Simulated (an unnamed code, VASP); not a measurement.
# TlWS3: VASP beside the unnamed code, part 2 of 2

Wanted: the spread between two codes on one cell, functional and k mesh. The cell is generated by rule, not measured, and may not be a known phase. The cell is taken from a series of runs on this material, whose earlier steps may have relaxed, scaled, displaced or heated it; both programs get it as it stands.

VASP 6.6.1 and the unnamed code.

So far: Set-up; the unnamed code: relaxation of cell and atoms, PBE.

**3. VASP: relaxation of cell and atoms, PBE**

Level of this step: VASP Kohn-Sham DFT of a periodic cell, PBE, VASP PAW PBE potentials, recommended, no spin polarisation; plane waves and PAW (Tl_d, W_sv, S); invented cell (VASP).

The same cell, functional, mesh and smearing now go to VASP, with its own data sets.

Lines of VASP's logs that name or quote its potential files are left out.

The input, INCAR:

```
PREC = Accurate
ENCUT = 600
EDIFF = 1E-6
ISMEAR = -1
SIGMA = 0.02
LREAL = F
LASPH = T
NELM = 60
ALGO = Normal
ISIF = 3
LWAVE = F
LCHARG = F
GGA = PE
IBRION = 2
NSW = 100
EDIFFG = -0.01
```

The input, POSCAR:

```
TlWS3
1.0
    4.9797000000      0.0000000000      0.0000000000
    0.0000000000      4.9797000000      0.0000000000
    0.0000000000      0.0000000000      4.9797000000
Tl W S
1 1 3
Direct
    0.0000000000      0.0000000000      0.0000000000
    0.5000000000      0.5000000000      0.5000000000
    0.5000000000      0.5000000000      0.0000000000
    0.5000000000      0.0000000000      0.5000000000
    0.0000000000      0.5000000000      0.5000000000
```

The input, KPOINTS:

```
regular mesh
0
Gamma
  4 4 4
```

Potentials, in the order of the species: Tl_d, W_sv and S (PBE family, release 64).

The run is started by

```bash
> mpirun -np 1 vasp_std > vasp.out
```

Numbers of over 12 decimals in the logs are rounded to 6 here.

Log:

```text
[banner, memory and clock lines left out]
POSCAR found type information on POSCAR TlW S
 POSCAR found :  3 types and       5 ions
 LDA part: xc-table for (Slater+PW92), standard interpolation
 POSCAR, INCAR and KPOINTS ok, starting setup
 FFT: planning ... GRIDC
 FFT: planning ... GRID_SOFT
 FFT: planning ... GRID
 WAVECAR not read
 entering main loop
N       E                     dE             d eps       ncg     rms          rms(c)
DAV:   1     0.348476613294E+03    0.34848E+03   -0.25476E+04   620   0.171E+03
DAV:   2    -0.623357164276E+01   -0.35471E+03   -0.34630E+03   626   0.379E+02
DAV:   3    -0.312985359236E+02   -0.25065E+02   -0.24395E+02   668   0.833E+01
DAV:   4    -0.319920247641E+02   -0.69349E+00   -0.67565E+00   650   0.134E+01
DAV:   5    -0.320093487160E+02   -0.17324E-01   -0.16802E-01   665   0.206E+00    0.183E+01
DAV:   6    -0.288389246520E+02    0.31704E+01   -0.31933E+01   613   0.225E+01    0.975E+00
DAV:   7    -0.283417971401E+02    0.49713E+00   -0.87567E+00   564   0.122E+01    0.608E+00
DAV:   8    -0.281236097609E+02    0.21819E+00   -0.18643E+00   589   0.623E+00    0.125E+00
DAV:   9    -0.280942806538E+02    0.29329E-01   -0.14747E-01   614   0.177E+00    0.390E-01
DAV:  10    -0.280953971018E+02   -0.11164E-02   -0.24814E-02   612   0.718E-01    0.297E-01
DAV:  11    -0.280947471906E+02    0.64991E-03   -0.12410E-02   589   0.501E-01    0.120E-01
DAV:  12    -0.280945065348E+02    0.24066E-03   -0.18172E-03   614   0.188E-01    0.223E-02
DAV:  13    -0.280945107199E+02   -0.41851E-05   -0.59529E-05   644   0.447E-02    0.796E-03
DAV:  14    -0.280945117616E+02   -0.10417E-05   -0.26131E-06   577   0.976E-03    0.389E-03
DAV:  15    -0.280945119153E+02   -0.15373E-06   -0.30579E-06   478   0.972E-03
   1 F= -.28094512E+02 E0= -.28086386E+02  d E =-.280945E+02
       N       E                     dE             d eps       ncg     rms          rms(c)
DAV:   1    -0.419805587760E+02   -0.13886E+02   -0.29951E+02   570   0.134E+02    0.364E+01
DAV:   2    -0.302874310818E+02    0.11693E+02   -0.36511E+01   554   0.486E+01    0.957E+00
DAV:   3    -0.285239136877E+02    0.17635E+01   -0.49995E+00   592   0.131E+01    0.458E+00
DAV:   4    -0.283638171866E+02    0.16010E+00   -0.44689E-01   597   0.466E+00    0.454E+00
DAV:   5    -0.283407056100E+02    0.23112E-01   -0.13484E-01   562   0.222E+00    0.110E+00
DAV:   6    -0.283366237914E+02    0.40818E-02   -0.30981E-02   593   0.126E+00    0.295E-01
DAV:   7    -0.283363482943E+02    0.27550E-03   -0.28924E-03   586   0.408E-01    0.808E-02
DAV:   8    -0.283363418345E+02    0.64598E-05   -0.17358E-04   618   0.810E-02    0.298E-02
DAV:   9    -0.283363347990E+02    0.70356E-05   -0.42397E-05   628   0.348E-02    0.145E-02
DAV:  10    -0.283363343568E+02    0.44218E-06   -0.35710E-06   490   0.106E-02
   2 F= -.28336334E+02 E0= -.28329722E+02  d E =-.241822E+00
       N       E                     dE             d eps       ncg     rms          rms(c)
DAV:   1    -0.305384311420E+02   -0.22021E+01   -0.45342E+01   567   0.573E+01    0.124E+01
DAV:   2    -0.292071187267E+02    0.13313E+01   -0.10667E+01   583   0.215E+01    0.435E+00
DAV:   3    -0.286083826873E+02    0.59874E+00   -0.21090E+00   577   0.706E+00    0.235E+00
DAV:   4    -0.285259578413E+02    0.82425E-01   -0.36076E-01   552   0.367E+00    0.139E+00
DAV:   5    -0.285262656856E+02   -0.30784E-03   -0.72687E-02   589   0.142E+00    0.776E-01
DAV:   6    -0.285209644194E+02    0.53013E-02   -0.26017E-02   580   0.777E-01    0.179E-01
DAV:   7    -0.285210367852E+02   -0.72366E-04   -0.12219E-03   620   0.192E-01    0.139E-01
DAV:   8    -0.285210270314E+02    0.97538E-05   -0.56292E-05   635   0.452E-02    0.432E-02
DAV:   9    -0.285210142188E+02    0.12813E-04   -0.12195E-04   588   0.591E-02    0.128E-02
DAV:  10    -0.285210136444E+02    0.57439E-06   -0.51962E-06   490   0.133E-02
   3 F= -.28521014E+02 E0= -.28512928E+02  d E =-.426502E+00
[... lines that VASP prints between these steps are left out, but for these:]
 reached required accuracy - stopping structural energy minimisation
```

OUTCAR, selected parts (step 3):

```text
 ion  position               nearest neighbor table
   1  0.000  0.000  0.000-
   2  0.500  0.500  0.500-   3 2.49   4 2.49   5 2.49   3 2.49   4 2.49   5 2.49
   3  0.500  0.500  0.000-   2 2.49   2 2.49
   4  0.500  0.000  0.500-   2 2.49   2 2.49
   5  0.000  0.500  0.500-   2 2.49   2 2.49

----------------------------------------------------------------------------------------

  volume of cell :     123.4837

  direct lattice vectors                    reciprocal lattice vectors
     4.979700000  0.000000000  0.000000000     0.200815310  0.000000000  0.000000000
     0.000000000  4.979700000  0.000000000     0.000000000  0.200815310  0.000000000
     0.000000000  0.000000000  4.979700000     0.000000000  0.000000000  0.200815310

 Following reciprocal coordinates:
            Coordinates               Weight
  0.000000  0.000000  0.000000      1.000000
  0.250000  0.000000  0.000000      6.000000
  0.500000  0.000000  0.000000      3.000000
  0.250000  0.250000  0.000000     12.000000
  0.500000  0.250000  0.000000     12.000000
  0.500000  0.500000  0.000000      3.000000
  0.250000  0.250000  0.250000      8.000000
  0.500000  0.250000  0.250000     12.000000
  0.500000  0.500000  0.250000      6.000000
  0.500000  0.500000  0.500000      1.000000
   k-points           NKPTS =     10   k-points in BZ     NKDIM =     10   number of bands    NBANDS=     27
   number of dos      NEDOS =    301   number of ions     NIONS =      5
   total plane-waves  NPLWV =  64000
   dimension x,y,z NGX =    40 NGY =   40 NGZ =   40
   dimension x,y,z NGXF=    80 NGYF=   80 NGZF=   80
   ions per type =               1   1   3
   NGX,Y,Z   is equivalent  to a cutoff of  13.35, 13.35, 13.35 a.u.
   NGXF,Y,Z  is equivalent  to a cutoff of  26.71, 26.71, 26.71 a.u.
 SYSTEM =  unknown system
[...]
11      -4.9901      2.00000
     12      -4.9417      2.00000
     13      -0.4560      2.00000
     14       0.1311      2.00000
     15       1.7603      2.00000
     16       1.7603      2.00000
     17       1.8532      2.00000
     18       1.8532      2.00000
     19       3.6930      2.00000
     20       4.0707      2.00000
     21       4.5112      2.00000
     22       4.5112      2.00000
     23       4.9191      2.00000
     24       6.3804      0.00000
     25       6.9109      0.00000
     26       6.9109      0.00000
     27       7.2434      0.00000

 k-point     4 :       0.2500    0.2500    0.0000
  band No.  band energies     occupation
      1     -69.7272      2.00000
      2     -33.8862      2.00000
      3     -33.8862      2.00000
      4     -33.8836      2.00000
      5      -8.0113      2.00000
      6      -6.8615      2.00000
      7      -6.8365      2.00000
      8      -5.0134      2.00000
      9      -5.0051      2.00000
     10      -5.0050      2.00000
     11      -4.9642      2.00000
     12      -4.9616      2.00000
     13      -0.4074      2.00000
     14       0.6604      2.00000
     15       0.7933      2.00000
     16       1.4702      2.00000
     17       2.3766      2.00000
     18       2.5541      2.00000
     19       3.0679      2.00000
     20       3.2683      2.00000
     21       4.2490      2.00000
     22       4.4955      2.00000
     23       5.9281      0.85290
     24       5.9990      0.04198
     25       6.3766      0.00000
     26       6.8639      0.00000
     27       9.1217      0.00000

 k-point     5 :       0.5000    0.2500    0.0000
  band No.  band energies     occupation
      1     -69.7272      2.00000
      2     -33.8887      2.00000
      3     -33.8861      2.00000
      4     -33.8836      2.00000
      5      -7.7312      2.00000
      6      -6.8203      2.00000
      7      -6.8145      2.00000
      8      -5.0187      2.00000
      9      -5.0169      2.00000
     10      -5.0042      2.00000
     11      -4.9619      2.00000
     12      -4.9588      2.00000
     13      -0.5590      2.00000
     14      -0.4390      2.00000
     15       0.6588      2.00000
     16       1.8894      2.00000
     17       1.9051      2.00000
     18       2.1143      2.00000
     19       2.9786      2.00000
     20       3.4207      2.00000
     21       3.9553      2.00000
     22       4.7785      2.00000
     23       6.0256      0.01130
     24       6.9205      0.00000
     25       6.9653      0.00000
     26       7.2509      0.00000
     27       8.8457      0.00000

 k-point     6 :       0.5000    0.5000    0.0000
  band No.  band energies     occupation
      1     -69.7272      2.00000
      2     -33.8886      2.00000
      3     -33.8886      2.00000
      4     -33.8835      2.00000
      5      -7.4901      2.00000
      6      -6.7449      2.00000
      7      -6.7449      2.00000
      8      -5.0182      2.00000
      9      -5.0182      2.00000
     10      -5.0133      2.00000
     11      -4.9709      2.00000
     12      -4.9081      2.00000
     13      -0.9876      2.00000
     14      -0.8527      2.00000
     15       0.0307      2.00000
     16       2.0276      2.00000
     17       2.0276      2.00000
     18       2.4267      2.00000
     19       2.8497      2.00000
     20       2.8497      2.00000
     21       2.9762      2.00000
     22       5.4659      2.00000
     23       7.0030      0.00000
     24       7.0512      0.00000
     25       7.0512      0.00000
     26       7.6745      0.00000
     27       8.4452      0.00000

------------------------ aborting loop because EDIFF is reached ----------------------------------------

  FORCE on cell =-STRESS in cart. coord.  units (eV):
  Direction    XX          YY          ZZ          XY          YZ          ZX
  --------------------------------------------------------------------------------------
  augment   113.98088   113.98088   113.98088     0.00000     0.00000    -0.00000
  -------------------------------------------------------------------------------------
  Total       -0.0476758     -0.0476758     -0.0476758     -0.0000000     -0.0000000      0.0000000
  in kB       -0.6988171     -0.6988171     -0.6988171     -0.0000000     -0.0000000      0.0000000
  external PRESSURE =      -0.6988171 kB  Pullay stress =       0.0000000 kB

 VOLUME and BASIS-vectors are now :
 -----------------------------------------------------------------------------
  energy-cutoff  :      600.00
  volume of cell :      109.31
      direct lattice vectors                 reciprocal lattice vectors
     4.781326769  0.000000000 -0.000000000     0.209146969  0.000000000 -0.000000000
    -0.000000000  4.781326769 -0.000000000    -0.000000000  0.209146969 -0.000000000
     0.000000000  0.000000000  4.781326769     0.000000000  0.000000000  0.209146969

 POSITION                                       TOTAL-FORCE (eV/Angst)
 -----------------------------------------------------------------------------------
      0.00000      0.00000      0.00000         0.000000     -0.000000      0.000000
      2.39066      2.39066      2.39066        -0.000000     -0.000000      0.000000
      2.39066      2.39066     -0.00000         0.000000      0.000000      0.000000
      2.39066      0.00000      2.39066         0.000000      0.000000      0.000000
     -0.00000      2.39066      2.39066         0.000000      0.000000      0.000000
 -----------------------------------------------------------------------------------
    total drift:                               -0.000000      0.000000     -0.000000

  FREE ENERGIE OF THE ION-ELECTRON SYSTEM (eV)
  ---------------------------------------------------
  free  energy   TOTEN  =       -28.5210136444 eV

  energy  without entropy=      -28.5048413759  energy(sigma->0) =      -28.51292751

 reached required accuracy - stopping structural energy minimisation

[... 4 further parts left out ...]
```

This run has no spin polarisation, so a moment on W, if there is one, isn't seen. Its electron count is odd, so without a moment it is a metal by construction.

**4. Comparison**

Known differences besides the potentials themselves: the cutoff is 420 eV in the unnamed code and 600 eV in VASP; the unnamed code adds a Pulay correction to the stress that steers its cell, VASP none. Total energies have different zeros and are not compared.

The two programs side by side:

```
                                         quantity  unnamed   VASP  difference
                                      volume (Å³)  109.24  109.31     -0.06 %
edge a after relaxation, in the typed setting (Å)   4.780   4.781     -0.02 %
```

**5. Results**

```json
{"difference in volume (relaxation of cell and atoms, PBE)": "-0.060 %"}
```

**Reading.** The difference in volume is -0.060 % (relaxation of cell and atoms, PBE), within the 1.2 % picked in this series as the mark of a large difference, as far as the stopping tolerances let one tell. How closely two codes agree says nothing of how well the functional describes the real material.

[Lines on the potential files, build, host, timing and source positions are cut from VASP's logs without a mark.]

[Logs are printed without paths, hosts, clocks, repeated set-up lines and the standing remarks that a program may print on its own settings, such as how far it seeks lower states.]

[Hosts, paths, dates, database ids (printed as entryN), source tags and the programs' standing remarks are cut or masked in the printed files.]

[VASP runs that did not converge can be left out without a line of their own.]
